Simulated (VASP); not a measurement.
# BaTiO3: structure and properties in VASP, part 6 of 7

Aim: relax BaTiO3 with r2SCAN, compute its properties on that cell and hold them against experiment. Left out of this account: 1 further run (core levels: core levels are not valid at this level). The start is a cell from a database of measured crystal structures.

VASP 6.6.1, plane waves and PAW; the level of theory is named at each step.

So far, gap on the k-mesh (eV): step 2 (relaxing cell and atoms (r2SCAN)) 2.37; step 3 (second relaxation) 2.37; step 4 (density, ELF and potential (r2SCAN)) 2.37; step 6 (total and projected DOS (r2SCAN)) 2.29; step 8 (independent-particle dielectric function (r2SCAN)) 2.29. The relaxed cell has a = 3.987, c = 4.119 Å (conventional setting).

## (11) A semilocal run for the hybrid's start

This step: r2SCAN; plane waves and PAW (Ba_sv, Ti_sv, O) (VASP 6.6.1).

A hybrid converges badly from random orbitals, so a cheap semilocal run writes a WAVECAR on the same mesh first.

INCAR reads:

```
SYSTEM = BaTiO3
PREC = Accurate
ENCUT = 520
EDIFF = 1E-05
NELM = 100
ISMEAR = 0
SIGMA = 0.05
LREAL = .FALSE.
ALGO = Normal
METAGGA = R2SCAN
LASPH = .TRUE.
NBANDS = 26
LORBIT = 11
LWAVE = .TRUE.
LCHARG = .FALSE.
KPAR = 4
```

POSCAR reads:

```
BaTiO3
1.0
    3.9873869246      0.0000000000      0.0000000000
    0.0000000000      3.9873869246      0.0000000000
    0.0000000000      0.0000000000      4.1187101708
Ba Ti O
1 1 3
Direct
    0.0000000000      0.0000000000      0.0066704939
    0.5000000000      0.5000000000      0.5251820461
    0.5000000000      0.5000000000      0.9706868149
    0.5000000000      0.0000000000      0.4872303225
    0.0000000000      0.5000000000      0.4872303225
```

KPOINTS reads:

```
Automatic mesh
0
Gamma
4 4 4
0 0 0
```

PAW data sets: Ba_sv, Ti_sv and O (PBE family, release 64).

Run with:

```bash
$ mpirun -np 4 vasp_std
```

Log:

```text
[... set-up lines as in an earlier step ...]
 entering main loop
       N       E                     dE             d eps       ncg     rms          rms(c)
DAV:   1     0.409594734672E+03    0.40959E+03   -0.21894E+04   936   0.171E+03
DAV:   2    -0.474265125865E+02   -0.45702E+03   -0.44190E+03  1096   0.468E+02
DAV:   3    -0.946307702494E+02   -0.47204E+02   -0.46957E+02  1344   0.146E+02
DAV:   4    -0.969825840464E+02   -0.23518E+01   -0.23474E+01  1400   0.284E+01
DAV:   5    -0.970558998630E+02   -0.73316E-01   -0.73295E-01  1330   0.380E+00    0.231E+01
DAV:   6    -0.735691313421E+02    0.23487E+02   -0.44502E+01  1346   0.740E+01    0.669E+00
DAV:   7    -0.742142478402E+02   -0.64512E+00   -0.48624E+00  1168   0.141E+01    0.507E+00
DAV:   8    -0.742332493980E+02   -0.19002E-01   -0.40580E-01  1260   0.555E+00    0.183E+00
DAV:   9    -0.742619972556E+02   -0.28748E-01   -0.11934E-01  1196   0.277E+00    0.643E-01
DAV:  10    -0.742700036536E+02   -0.80064E-02   -0.11699E-01  1056   0.191E+00    0.858E-01
DAV:  11    -0.742618850005E+02    0.81187E-02   -0.74577E-02  1306   0.242E+00    0.338E-01
DAV:  12    -0.742600601700E+02    0.18248E-02   -0.47867E-03  1236   0.649E-01    0.892E-02
DAV:  13    -0.742599671621E+02    0.93008E-04   -0.93429E-04  1300   0.243E-01    0.322E-02
DAV:  14    -0.742599496068E+02    0.17555E-04   -0.10218E-04  1160   0.729E-02    0.992E-03
DAV:  15    -0.742599512639E+02   -0.16571E-05   -0.36371E-06   584   0.182E-02
   1 F= -.74259951E+02 E0= -.74259951E+02  d E =-.156641E-21
 writing wavefunctions
```

It took 29 s on 4 MPI ranks of Intel Xeon Platinum 8488C (Sapphire Rapids), shared host; peak memory 0.75 GiB.

Parts of OUTCAR (step 11):

```text
   NELECT =      40.0000    total number of electrons

 E-fermi :   3.8458

 k-point     1 :       0.0000    0.0000    0.0000
  band No.  band energies     occupation
    ...
     16       1.9723      2.00000
     17       2.2340      2.00000
     18       2.8288      2.00000
     19       3.0312      2.00000
     20       3.0312      2.00000
     21       5.6928      0.00000
     22       6.1291      0.00000
     23       6.1291      0.00000
     24       7.7994      0.00000
     25       7.9701      0.00000
    ...

  Total        0.0079046      0.0079046      0.0318123      0.0000000     -0.0000000      0.0000000
  in kB        0.1933991      0.1933991      0.7783377      0.0000000     -0.0000000      0.0000000
  external PRESSURE =       0.3883786 kB  Pullay stress =       0.0000000 kB

 POSITION                                       TOTAL-FORCE (eV/Angst)
 -----------------------------------------------------------------------------------
      0.00000      0.00000      0.02747         0.000000     -0.000000      0.009923
      1.99369      1.99369      2.16307         0.000000      0.000000      0.045601
      1.99369      1.99369      3.99798         0.000000      0.000000     -0.018495
      1.99369      0.00000      2.00676         0.000000     -0.000000     -0.018514
      0.00000      1.99369      2.00676        -0.000000     -0.000000     -0.018514
 -----------------------------------------------------------------------------------
    total drift:                                0.000000      0.000000      0.012858

  FREE ENERGIE OF THE ION-ELECTRON SYSTEM (eV)
  ---------------------------------------------------
  free  energy   TOTEN  =       -74.2599512639 eV

  energy  without entropy=      -74.2599512639  energy(sigma->0) =      -74.25995126

[... 7 parts as in an earlier step ...]

[... 10 further parts left out ...]
```

Numbers from this step:

* SCF cycles: 15
* bands: 26
* irreducible k-points: 18
* free energy (TOTEN): -74.2600 eV
* Fermi energy: 3.846 eV
* pressure: 0.03884 GPa
* gap on the k-mesh: 2.173 eV
* least direct gap on the k-mesh: 2.662 eV

The run ends at a pressure of 0.04 GPa, with forces up to 0.046 eV/Å.

## (12) Band structure (HSE06)

This step: HSE06; plane waves and PAW (Ba_sv, Ti_sv, O) (VASP 6.6.1).

HSE06 mixes in a quarter of exact exchange at short range, at far higher cost; in semiconductors this cures much of the gap error, while metals seldom gain.

INCAR reads:

```
SYSTEM = BaTiO3
PREC = Accurate
ENCUT = 520
EDIFF = 1E-06
NELM = 100
ISMEAR = 0
SIGMA = 0.05
LREAL = .FALSE.
ALGO = Normal
LHFCALC = .TRUE.
AEXX = 0.25
GGA = PE
HFSCREEN = 0.2
LASPH = .TRUE.
NBANDS = 26
PRECFOCK = Fast
LORBIT = 11
LWAVE = .FALSE.
LCHARG = .FALSE.
KPAR = 4
```

POSCAR is that of step 11.

KPOINTS is that of step 11.

KPOINTS_OPT reads:

```
Line mode
6
Line-mode
Reciprocal
  0.00000000   0.00000000   0.00000000 GAMMA
  0.00000000   0.50000000   0.00000000 X

  0.00000000   0.50000000   0.00000000 X
  0.50000000   0.50000000   0.00000000 M

  0.50000000   0.50000000   0.00000000 M
  0.00000000   0.00000000   0.00000000 GAMMA

  0.00000000   0.00000000   0.00000000 GAMMA
  0.00000000   0.00000000   0.50000000 Z

  0.00000000   0.00000000   0.50000000 Z
  0.00000000   0.50000000   0.50000000 R

  0.00000000   0.50000000   0.50000000 R
  0.50000000   0.50000000   0.50000000 A

  0.50000000   0.50000000   0.50000000 A
  0.00000000   0.00000000   0.50000000 Z

  0.00000000   0.50000000   0.00000000 X
  0.00000000   0.50000000   0.50000000 R

  0.50000000   0.50000000   0.00000000 M
  0.50000000   0.50000000   0.50000000 A
```

The run starts from files that an earlier step left in the folder.

Run with:

```bash
$ mpirun -np 4 vasp_std
```

Log:

```text
[banner, memory and clock lines left out]
running    4 mpi-ranks, on    1 nodes
 distrk:  each k-point on    1 cores,    4 groups
 distr:  one band on    1 cores,    1 groups

 POSCAR found type information on POSCAR BaTiO
 POSCAR found :  3 types and       5 ions
 LDA part: xc-table for (Slater+PW92), standard interpolation
 found WAVECAR, reading the header
 POSCAR, INCAR and KPOINTS ok, starting setup
 FFT: planning ... GRIDC
 FFT: planning ... GRID_SOFT
 FFT: planning ... GRID
 reading WAVECAR
 the WAVECAR file was read successfully
 initial charge from wavefunction
 entering main loop
       N       E                     dE             d eps       ncg     rms          rms(c)
DAV:   1    -0.485774857116E+02   -0.48577E+02   -0.14218E+00   960   0.117E+01    0.250E+00
DAV:   2    -0.485255390532E+02    0.51947E-01   -0.18358E-01  1012   0.573E+00    0.916E-01
DAV:   3    -0.485293785865E+02   -0.38395E-02   -0.23399E-02  1308   0.111E+00    0.544E-01
DAV:   4    -0.485286768036E+02    0.70178E-03   -0.10454E-02  1322   0.829E-01    0.322E-01
DAV:   5    -0.485291494477E+02   -0.47264E-03   -0.84795E-04  1392   0.240E-01    0.189E-01
DAV:   6    -0.485292377076E+02   -0.88260E-04   -0.34609E-04  1404   0.132E-01    0.121E-01
DAV:   7    -0.485292911101E+02   -0.53403E-04   -0.67437E-05  1216   0.877E-02    0.778E-02
DAV:   8    -0.485293150923E+02   -0.23982E-04   -0.17542E-05  1228   0.397E-02    0.485E-02
DAV:   9    -0.485293250533E+02   -0.99609E-05   -0.55556E-06  1210   0.187E-02    0.296E-02
DAV:  10    -0.485293297292E+02   -0.46759E-05   -0.21613E-06   880   0.108E-02    0.184E-02
DAV:  11    -0.485293318239E+02   -0.20947E-05   -0.77782E-07   748   0.705E-03    0.115E-02
DAV:  12    -0.485293327186E+02   -0.89473E-06   -0.38682E-07   546   0.461E-03
   1 F= -.48529333E+02 E0= -.48529333E+02  d E =-.315985E-15
 Start KPOINTS_OPT (optional k-point list driver)
k-point batch [1-18\54]
       N       E                     dE             ncg
DAV:   1     0.506031401759E+03   -0.13562E+05      936
DAV:   2    -0.746387247958E+04   -0.79699E+04     1002
DAV:   3    -0.866412294569E+04   -0.12003E+04     1394
DAV:   4    -0.879095007570E+04   -0.12683E+03     1156
DAV:   5    -0.879613481810E+04   -0.51847E+01     1410
DAV:   6    -0.879629314599E+04   -0.15833E+00     1272
DAV:   7    -0.879629584206E+04   -0.26961E-02     1408
DAV:   8    -0.879629589051E+04   -0.48453E-04     1192
DAV:   9    -0.879629589153E+04   -0.10173E-05      804
DAV:  10    -0.879629589161E+04   -0.75852E-07      714
[...]
k-point batch [37-54\54]
       N       E                     dE             ncg
DAV:   1     0.523314565964E+03   -0.22392E+05      936
DAV:   2    -0.755033491362E+04   -0.80736E+04      994
DAV:   3    -0.877175187818E+04   -0.12214E+04     1410
DAV:   4    -0.888531467142E+04   -0.11356E+03     1230
DAV:   5    -0.888987089282E+04   -0.45562E+01     1414
DAV:   6    -0.888997705262E+04   -0.10616E+00     1272
DAV:   7    -0.888997875173E+04   -0.16991E-02     1374
DAV:   8    -0.888997878304E+04   -0.31310E-04     1198
DAV:   9    -0.888997878370E+04   -0.66027E-06      840
```

The job ended after 30 min (4 MPI ranks; peak memory 1.4 GiB).

OUTCAR, selected parts (step 12):

```text
   k-points           NKPTS =     18   k-points in BZ     NKDIM =     64   number of bands    NBANDS=     26

   NELECT =      40.0000    total number of electrons

  exchange ACFDT corr.  =         0.00000000  see jH, gK, PRB 81, 115126

 E-fermi :   3.0426

 k-point     1 :       0.0000    0.0000    0.0000
  band No.  band energies     occupation
    ...
     16       1.1593      2.00000
     17       1.4423      2.00000
     18       2.0904      2.00000
     19       2.3126      2.00000
     20       2.3126      2.00000
     21       6.0146      0.00000
     22       6.4632      0.00000
     23       6.4632      0.00000
     24       8.2065      0.00000
     25       8.3637      0.00000
    ...

 POSITION                                       TOTAL-FORCE (eV/Angst)
 -----------------------------------------------------------------------------------
      0.00000      0.00000      0.02747         0.000000      0.000000      0.025886
      1.99369      1.99369      2.16307        -0.000000     -0.000000      0.359310
      1.99369      1.99369      3.99798        -0.000000      0.000000     -0.395039
      1.99369      0.00000      2.00676        -0.000000      0.000000      0.004922
      0.00000      1.99369      2.00676        -0.000000      0.000000      0.004922
 -----------------------------------------------------------------------------------
    total drift:                                0.000002      0.000003      0.001624

  FREE ENERGIE OF THE ION-ELECTRON SYSTEM (eV)
  ---------------------------------------------------
  free  energy   TOTEN  =       -48.5293327186 eV

  energy  without entropy=      -48.5293327186  energy(sigma->0) =      -48.52933272

[... 7 parts as in an earlier step ...]

[... 9 further parts left out ...]
```

Numbers from this step:

```
SCF cycles                        : 12
free energy (TOTEN)               : -48.53 eV
Fermi energy                      : 3.043 eV
least gap on mesh and path        : 3.236 eV
least direct gap on mesh and path : 3.702 eV
```

The electronic bands at the labelled points (eV, zero at the valence-band top; v1 is the highest filled band, c1 the lowest empty one):

```csv
point,v4,v3,v2,v1,c1,c2,c3,c4
Γ,-1.34,-0.69,-0.47,-0.47,3.24,3.69,3.69,5.43
0.40 of the way,-1.54,-1.20,-0.84,-0.74,3.70,3.98,4.02,5.54
X,-2.04,-1.79,-1.40,-1.21,3.81,5.10,5.16,5.49
0.60 of the way,-1.99,-1.48,-1.28,-0.37,4.54,5.19,5.39,5.96
M,-2.15,-1.16,-1.16,-0.07,5.20,5.20,5.67,5.81
0.40 of the way,-2.21,-1.29,-1.24,-0.47,4.38,4.68,5.00,6.03
Γ,-1.34,-0.69,-0.47,-0.47,3.24,3.69,3.69,5.43
0.40 of the way,-1.61,-1.31,-0.57,-0.57,3.29,4.18,4.18,5.43
Z,-2.19,-2.06,-0.77,-0.77,3.39,5.08,5.08,5.43
0.60 of the way,-1.60,-1.46,-1.21,-0.64,4.58,5.09,5.21,6.23
R,-2.00,-1.13,-1.08,-0.39,5.10,5.14,5.50,6.32
0.40 of the way,-2.74,-0.91,-0.75,-0.37,5.23,5.36,5.60,7.38
A,-2.70,-0.32,-0.32,0.00,5.77,5.77,5.88,7.82
0.40 of the way,-2.61,-0.76,-0.72,-0.57,5.18,5.36,5.39,8.00
Z,-2.19,-2.06,-0.77,-0.77,3.39,5.08,5.08,5.43
jump to X,-2.04,-1.79,-1.40,-1.21,3.81,5.10,5.16,5.49
0.40 of the way,-1.75,-1.63,-1.44,-1.00,4.26,5.11,5.22,6.02
R,-2.00,-1.13,-1.08,-0.39,5.10,5.14,5.50,6.32
jump to M,-2.15,-1.16,-1.16,-0.07,5.20,5.20,5.67,5.81
0.40 of the way,-2.89,-0.94,-0.94,-0.05,5.38,5.38,5.74,6.82
A,-2.70,-0.32,-0.32,0.00,5.77,5.77,5.88,7.82
```

Of the projections kept (Ba, Ti, O), the largest for each band there; the rest of the weight can lie on other orbitals:

```csv
point,v4,v3,v2,v1,c1,c2,c3,c4
Γ,O 0.98,O 0.86,O 0.91,O 0.91,Ti 0.97,Ti 0.87,Ti 0.87,Ti 0.94
X,O 0.75,O 0.84,O 0.84,O 0.87,Ti 0.92,Ti 0.83,Ti 0.83,Ti 0.92
M,O 0.84,O 0.88,O 0.88,O 0.98,Ti 0.84,Ti 0.84,Ti 0.88,Ti 0.90
Γ,O 0.98,O 0.86,O 0.91,O 0.91,Ti 0.97,Ti 0.87,Ti 0.87,Ti 0.94
Z,O 0.75,O 0.88,O 0.94,O 0.94,Ti 1.00,Ti 0.84,Ti 0.84,Ti 0.95
R,O 0.85,O 0.88,O 0.89,O 0.97,Ti 0.85,Ti 0.84,Ti 0.87,Ti 0.88
```

Force by atom:

```csv
atom,x (eV/Å),y (eV/Å),z (eV/Å),size
Ba1,0.000,0.000,0.026,0.026
Ti2,0.000,0.000,0.359,0.359
O3,0.000,0.000,-0.395,0.395
O4,0.000,0.000,0.005,0.005
O5,0.000,0.000,0.005,0.005
```

The gap moves by +1.06 eV against r2SCAN, which ran on another mesh.

On this path the gap is indirect, 3.24 eV, with the valence top at A and the conduction bottom at Γ. The least direct gap is 3.70 eV.

[end of part 6 of 7]

[Lines on the potential files, build, host, timing and source positions are cut from VASP's logs without a mark.]

[Logs are printed without paths, hosts, clocks, repeated set-up lines and the standing remarks that a program may print on its own settings, such as how far it seeks lower states.]

[Hosts, paths, dates, database ids (printed as entryN), source tags and the programs' standing remarks are cut or masked in the printed files.]

[A measured line is paired with the nearest computed mode of its activity, which favours agreement.]

[In band tables of VASP the shares of atoms and orbitals are scaled to a sum of 1 inside the atoms' spheres.]
